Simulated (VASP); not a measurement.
Method: PBE GGA, VASP's PBE PAW potentials (set 64) (plane waves; VASP).

Input for VASP

### INCAR
```
SYSTEM=Zr
PREC=Accurate; ENCUT=300; LREAL=F
LASPH=T
EDIFF=1E-6; NELM=100; ALGO=Normal
LMAXMIX=4
ISMEAR=-1; SIGMA=0.1
GGA=PE
ISIF=2
LWAVE=F; LCHARG=F
```

### KPOINTS
```
Automatic mesh
0
gamma
 8 8 2
```

### POSCAR
```
Zr
1
    3.2194220000     0.0000000000     0.0000000000
   -1.6097110000     2.7881020000     0.0000000000
    0.0000000000     0.0000000000    10.3585130000
Zr
4
Direct
 -0.0014270000   0.0047680000  -0.0010620000
  0.0035710000   0.0049800000   0.4997130000
  0.3425930000   0.6638300000   0.2518000000
  0.6552630000   0.3264230000   0.7495490000
```

POTCAR, in this order: Zr_sv (PBE.64 set). Program: vasp_std.

What VASP printed:

### OSZICAR
```
       N       E                     dE             d eps       ncg     rms          rms(c)
DAV:   1     0.355157665212E+03    0.35516E+03   -0.19969E+04  3992   0.116E+03
DAV:   2     0.119041125442E+00   -0.35504E+03   -0.34743E+03  4264   0.389E+02
DAV:   3    -0.331584326283E+02   -0.33277E+02   -0.32128E+02  6400   0.751E+01
DAV:   4    -0.352962468546E+02   -0.21378E+01   -0.20935E+01  5380   0.191E+01
DAV:   5    -0.353817150586E+02   -0.85468E-01   -0.83370E-01  5456   0.344E+00    0.201E+01
DAV:   6    -0.341985094775E+02    0.11832E+01   -0.19275E+00  4212   0.976E+00    0.793E+00
DAV:   7    -0.339894203614E+02    0.20909E+00   -0.13448E+00  5276   0.729E+00    0.170E+00
DAV:   8    -0.339565619853E+02    0.32858E-01   -0.27055E-01  4876   0.310E+00    0.140E+00
DAV:   9    -0.339602768259E+02   -0.37148E-02   -0.67440E-02  5932   0.187E+00    0.473E-01
DAV:  10    -0.339590832531E+02    0.11936E-02   -0.55715E-02  4868   0.156E+00    0.256E-01
DAV:  11    -0.339570405694E+02    0.20427E-02   -0.11732E-02  5396   0.778E-01    0.941E-02
DAV:  12    -0.339567512722E+02    0.28930E-03   -0.14872E-03  4856   0.281E-01    0.317E-02
DAV:  13    -0.339567455647E+02    0.57075E-05   -0.10868E-04  5020   0.654E-02    0.130E-02
DAV:  14    -0.339567430635E+02    0.25012E-05   -0.99363E-06  4840   0.231E-02    0.485E-03
DAV:  15    -0.339567428466E+02    0.21684E-06   -0.76659E-07  2720   0.625E-03
   1 F= -.33956743E+02 E0= -.33859465E+02  d E =-.194555E+00
```

OUTCAR:
```
------------------------ aborting loop because EDIFF is reached ----------------------------------------
  FORCE on cell =-STRESS in cart. coord.  units (eV):
  Direction    XX          YY          ZZ          XY          YZ          ZX
  --------------------------------------------------------------------------------------
  Total        0.0983448      0.0593168      0.2438898      0.0916800     -0.0025293      0.0087209
  in kB        1.6946425      1.0221250      4.2026219      1.5797963     -0.0435847      0.1502760
  external PRESSURE =       2.3064632 kB  Pullay stress =       0.0000000 kB
  volume of cell :       92.98
      direct lattice vectors                 reciprocal lattice vectors
     3.219422000  0.000000000  0.000000000     0.310614763  0.179333468  0.000000000
    -1.609711000  2.788102000  0.000000000     0.000000000  0.358666935  0.000000000
     0.000000000  0.000000000 10.358513000     0.000000000  0.000000000  0.096538953
 POSITION                                       TOTAL-FORCE (eV/Angst)
 -----------------------------------------------------------------------------------
      3.20715      0.01329     10.34751         0.009469     -0.022356      0.074711
      0.00348      0.01388      5.17628         0.003577     -0.023769      0.035510
      0.03438      1.85083      2.60827        -0.021081      0.019671     -0.117574
      1.58412      0.91010      7.76421         0.008035      0.026455      0.007353
 -----------------------------------------------------------------------------------
    total drift:                               -0.000037      0.000073     -0.000215
  FREE ENERGIE OF THE ION-ELECTRON SYSTEM (eV)
  ---------------------------------------------------
  free  energy   TOTEN  =       -33.9567428466 eV

  energy  without entropy=      -33.7621879361  energy(sigma->0) =      -33.85946539
```
(Selected blocks of OUTCAR.)

At this cut-off the stress carries a Pulay error, which pulls relaxed volumes low.

The structure was generated: Zr was put into an ordered model structure, which need not be its known phase. The cell was not relaxed at this level, atoms are displaced from their ideal sites. The k-mesh is coarse (spacing up to 0.30 per Å, 2π included), so the numbers may not be converged in it. VASP warned that the highest band is occupied, so more bands are needed.
